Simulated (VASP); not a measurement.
# Cu in VASP: single point with PBE

Aim: the single point of Cu with PBE.

Everything below comes from runs of VASP 6.6.1. Logs are shortened: lines on timing, memory, paths and dates and some standing lists are left out, and cuts for length are marked.

### Step 1. The cell of the first run

The cell holds a slab with vacuum, 24 atoms: a = 5.105 Å, b = 7.658 Å, c = 18.253 Å, α = 90.00°, β = 90.00°, γ = 60.00°.

### Step 2. Single point, PBE

INCAR reads:

```
ALGO = Normal ; EDIFF = 1E-6
ENCUT = 520 ; GGA = PE
ISIF = 2 ; ISMEAR = -1
LASPH = True ; LCHARG = True
LELF = True ; LREAL = Auto
LVHAR = True ; LWAVE = False
NBANDS = 150 ; NELM = 80
PREC = Accurate ; SIGMA = 0.1
```

KPOINTS reads:

```
k-points
0
Gamma
  2 2 1
```

POSCAR reads:

```
Cu
1.0
    5.1053110000      0.0000000000      0.0000000000
    3.8289830000      6.6319930000      0.0000000000
    0.0000000000      0.0000000000     18.2527030000
Cu
24
Direct
    0.0000000000      0.0000000000      0.0547864062
    0.5000087164      0.0000000000      0.0547864062
   -0.0000094527      0.3333387113      0.0547864062
    0.4999992637      0.3333387113      0.0547864062
    0.0000119909      0.6666623442      0.0547864062
    0.5000011199      0.6666623442      0.0547864062
    0.1745384233      0.1127262951      0.1664904097
    0.6740803628      0.1053831028      0.1678874630
    0.1301399618      0.4516591016      0.1700350901
    0.6559983102      0.4349522082      0.1781051278
    0.1752071375      0.7784085417      0.1742207716
    0.6503918320      0.7851033618      0.1725114357
   -0.1103568772      0.2329616452      0.2848783547
    0.3795742500      0.2367614079      0.2843469266
   -0.1576912216      0.5665114544      0.2868342294
    0.3573709434      0.5819065249      0.2906418847
   -0.1404396401      0.8985383428      0.2815418626
    0.3599753818      0.8981010686      0.2855686634
   -0.0309537011      0.0629222618      0.4089969579
    0.5281511742      0.0166164228      0.4053700978
    0.0664631528      0.3666469491      0.4200418974
    0.5613297958      0.3632392254      0.3934869263
    0.0247110597      0.6842136293      0.3987518999
    0.5440185102      0.6981008575      0.4089366928
```

Potentials or basis: VASP PAW PBE potentials, release 64 (Cu).

The run is started by

```bash
> cat potpaw_PBE.64/Cu/POTCAR > POTCAR
> mpirun -np 1 vasp_std > vasp.out
```

OUTCAR:

```text
EDIFF = 1E-6
   ENCUT = 520
   GGA = PE
   ISIF = 2
   ISMEAR = -1
   LASPH = True
   LREAL = Auto
   NELM = 80
   PREC = Accurate

 ion  position               nearest neighbor table
   1  0.000  0.000  0.055-   8 2.52   7 2.54   2 2.55   5 2.55   3 2.55   6 2.55   4 2.55   2 2.55
                            11 2.63
   2  0.500  0.000  0.055-   7 2.50   8 2.53   1 2.55   4 2.55   5 2.55   1 2.55   6 2.55   3 2.55
                            12 2.58
   3  1.000  0.333  0.055-   9 2.51   7 2.51   6 2.55   4 2.55   5 2.55   1 2.55   4 2.55   2 2.55
                            10 2.72
   4  0.500  0.333  0.055-   5 2.55   6 2.55   3 2.55   2 2.55   1 2.55   3 2.55   8 2.56  10 2.63
                             9 2.66
   5  0.000  0.667  0.055-   9 2.55   4 2.55   6 2.55   3 2.55   1 2.55   2 2.55   6 2.55  12 2.65
                            11 2.66
   6  0.500  0.667  0.055-   4 2.55   3 2.55   5 2.55   1 2.55   2 2.55   5 2.55  12 2.59  11 2.61
                            10 2.73
   7  0.175  0.113  0.166-  12 2.47   9 2.49   2 2.50  13 2.51   3 2.51   8 2.52   1 2.54  11 2.56
                            10 2.57   8 2.58  18 2.60  14 2.76
   8  0.674  0.105  0.168-  10 2.49  17 2.49  14 2.51  12 2.52   1 2.52   7 2.52   2 2.53  11 2.53
                             4 2.56   7 2.58   9 2.72  13 2.79
   9  0.130  0.452  0.170-  15 2.49   7 2.49  10 2.49  12 2.50   3 2.51   5 2.55  14 2.57  11 2.63
[... 4 lines left out ...]
                             9 2.63   1 2.63  12 2.65   5 2.66
  12  0.650  0.785  0.173-  18 2.43  11 2.45   7 2.47   9 2.50   8 2.52  15 2.54   2 2.58   6 2.59
                            17 2.60   5 2.65  11 2.65  10 2.67
  13  0.890  0.233  0.285-  10 2.40  15 2.44  22 2.46  18 2.49   7 2.51  14 2.52  19 2.54  14 2.59
                            17 2.64  16 2.70   8 2.79
  14  0.380  0.237  0.284-   8 2.51  13 2.52  17 2.52   9 2.57  22 2.58  13 2.59  16 2.59  15 2.64
                            18 2.64  20 2.65   7 2.76
  15  0.842  0.567  0.287-  16 2.42  13 2.44   9 2.49  18 2.50  12 2.54  23 2.59  17 2.59  24 2.60
                            10 2.61  14 2.64  16 2.69
  16  0.357  0.582  0.291-  22 2.38  15 2.42  18 2.43  23 2.46  10 2.47  17 2.49  11 2.50  14 2.59
                            24 2.69  15 2.69  13 2.70
  17  0.860  0.899  0.282-  11 2.41  16 2.49   8 2.49  14 2.52  18 2.55  18 2.55  23 2.57  15 2.59
                            12 2.60  13 2.64  20 2.69
  18  0.360  0.898  0.286-  16 2.43  12 2.43  13 2.49  15 2.50  17 2.55  17 2.55  11 2.59   7 2.60
                            24 2.62  14 2.64  20 2.67
  19  0.969  0.063  0.409-  22 2.22  20 2.45  13 2.54  21 2.62  20 2.70  23 2.78
  20  0.528  0.017  0.405-  24 2.40  19 2.45  23 2.54  21 2.55  14 2.65  18 2.67  17 2.69  19 2.70
                            22 2.75
  21  0.066  0.367  0.420-  23 2.36  20 2.55  22 2.56  24 2.61  19 2.62  22 2.64
  22  0.561  0.363  0.393-  19 2.22  16 2.38  13 2.46  24 2.54  21 2.56  14 2.58  23 2.61  21 2.64
                            20 2.75
  23  0.025  0.684  0.399-  21 2.36  24 2.41  16 2.46  20 2.54  17 2.57  15 2.59  22 2.61  24 2.71
                            19 2.78
  24  0.544  0.698  0.409-  20 2.40  23 2.41  22 2.54  15 2.60  21 2.61  18 2.62  16 2.69  23 2.71

[... 177 lines left out ...]
   EFERMI_NEDOS =   21; number of points for ismear=-14 and -15
   IALGO  =     38    algorithm
   IMIX   =      4    mixing-type and parameters
     AMIX     =   0.40;   BMIX     =  1.00
     AMIX_MAG =   1.60;   BMIX_MAG =  1.00
  volume/ion in A,a.u.               =      25.75       173.77
  Fermi-wavevector in a.u.,A,eV,Ry     =   1.232949  2.329935 20.683065  1.520162
  Thomas-Fermi vector in A             =   2.367698
   LORBIT       =      0    0 simple, 1 ext, 2 COOP (PROOUT), +10 PAW based schemes
   GGA     = PE    functional components
   LHFCALC =     F    Hartree Fock is set to
   AEXX    =    0.0000 exact exchange contribution
   IVDW    =     0    specifies the selected vdW correction
   LEPSILON=     F    determine dielectric tensor
   LRPA    =     F    only Hartree local field effects (RPA)
 non-spin polarized calculation
  energy-cutoff  :      520.00
  volume of cell :      618.01
 maximum number of plane-waves:     16671
 NGX is ok and might be reduce to    40
   NGX = 19   NGY = 29   NGZ = 67

 number of electron     264.0000006 magnetization

 Free energy of the ion-electron system (eV)
  ---------------------------------------------------
  ext. energy  EPLUGINS =         0.00000000
  ---------------------------------------------------
  free energy    TOTEN  =       -82.15683307 eV

  energy without entropy =      -81.83066532  energy(sigma->0) =      -81.99374919

 E-fermi :   0.9422     XC(G=0):  -6.8883

 val. band max:        0.9067697249   @ k =   0.0000   0.0000   0.0000
 cond. band min:       1.1969251044   @ k =   0.5000   0.5000   0.0000
 fundamental gap:      0.2901553794
 Fermi energy:         0.9421779402

 k-point     1 :       0.0000    0.0000    0.0000
  band No.  band energies     occupation
      1      -7.8902      2.00000
      2      -6.6238      2.00000
      3      -5.0899      2.00000
      4      -4.8686      2.00000
      5      -4.8340      2.00000
      6      -4.2184      2.00000
[... 577 lines left out ...]
    143       3.3929      0.00000
    144       3.5203      0.00000
 [bands above 144 left out]

------------------------ aborting loop because EDIFF is reached ----------------------------------------

  FORCE on cell =-STRESS in cart. coord.  units (eV):
  Direction    XX          YY          ZZ          XY          YZ          ZX
  --------------------------------------------------------------------------------------
  -------------------------------------------------------------------------------------
  Total       -5.9022346      0.0823063     -1.9257656     -0.0795186     -1.3065134     -1.5943081
  in kB      -15.3014858      0.2133783     -4.9925285     -0.2061511     -3.3871234     -4.1332282
  external PRESSURE =      -6.6935453 kB  Pullay stress =       0.0000000 kB

 VOLUME and BASIS-vectors are now :
 -----------------------------------------------------------------------------
  energy-cutoff  :      520.00
  volume of cell :      618.01
      direct lattice vectors                 reciprocal lattice vectors
     5.105311000  0.000000000  0.000000000     0.195874453 -0.113088170  0.000000000
     3.828983000  6.631993000  0.000000000     0.000000000  0.150784236  0.000000000
     0.000000000  0.000000000 18.252703000     0.000000000  0.000000000  0.054786406

 POSITION                                       TOTAL-FORCE (eV/Angst)
 -----------------------------------------------------------------------------------
      0.00000      0.00000      1.00000        -0.009590     -0.101458     -0.045256
      2.55270      0.00000      1.00000         0.052068     -0.102270     -0.140227
      6.38161      2.21070      1.00000        -0.108891      0.071704     -0.064035
      3.82900      2.21070      1.00000        -0.033997      0.104231      0.179115
      2.55270      4.42130      1.00000         0.002144      0.046993      0.148511
      5.10530      4.42130      1.00000        -0.044082     -0.080448      0.211818
[... 16 lines left out ...]
      2.74600      4.53770      7.27830         0.713124      0.671743      0.117644
      5.45040      4.62980      7.46420        -0.717384     -0.195031     -0.200711
 -----------------------------------------------------------------------------------
    total drift:                                0.002619      0.000065     -0.003729

  FREE ENERGIE OF THE ION-ELECTRON SYSTEM (eV)
  ---------------------------------------------------
  free  energy   TOTEN  =       -82.1568330682 eV

  energy  without entropy=      -81.8306653186  energy(sigma->0) =      -81.99374919
```

stdout:

```text
POSCAR found type information on POSCAR Cu
 POSCAR found :  1 types and      24 ions
 scaLAPACK will be used
 LDA part: xc-table for (Slater+PW92), standard interpolation
 POSCAR, INCAR and KPOINTS ok, starting setup
 FFT: planning ... GRIDC
 FFT: planning ... GRID_SOFT
 FFT: planning ... GRID
 WAVECAR not read
 entering main loop
```

Run time: 23 min. Hardware: 1 thread of Intel Xeon (Emerald Rapids), shared host; peak memory 0.79 GiB.

What came out:

```
Free energy            : -82.1568 eV
Largest force          : 2.115 eV/Å
Band gap on the k mesh : zero (bands 132 and 133 overlap by 0.06 eV)
```

Forces in eV/Å, atoms in the order of the input:
```
Cu  -0.010 -0.101 -0.045
Cu   0.052 -0.102 -0.140
Cu  -0.109  0.072 -0.064
Cu  -0.034  0.104  0.179
Cu   0.002  0.047  0.149
Cu  -0.044 -0.080  0.212
Cu  -0.171  0.063  0.449
Cu   0.093  0.234  0.129
Cu   0.741 -0.021  0.152
Cu  -0.048  0.371 -0.638
Cu  -0.254 -0.200 -0.490
Cu   0.476 -0.334 -0.263
Cu  -0.303 -0.358  0.095
Cu  -0.161  0.131  0.112
Cu   0.679 -0.004  0.204
Cu  -0.588 -0.311 -0.417
Cu  -0.162  0.278  0.579
Cu   0.015  0.551  0.397
Cu   1.169 -1.755 -0.164
Cu  -0.098  0.510 -0.310
Cu  -0.496 -0.513 -0.555
Cu  -0.747  0.943  0.514
Cu   0.713  0.672  0.118
Cu  -0.717 -0.195 -0.201
```

Caveat: the k points lie up to 0.63 Å⁻¹ apart; there is no dipole correction, which matters where the two faces differ.

The gap in the log of VASP goes by the Fermi energy; the results here count the filled bands.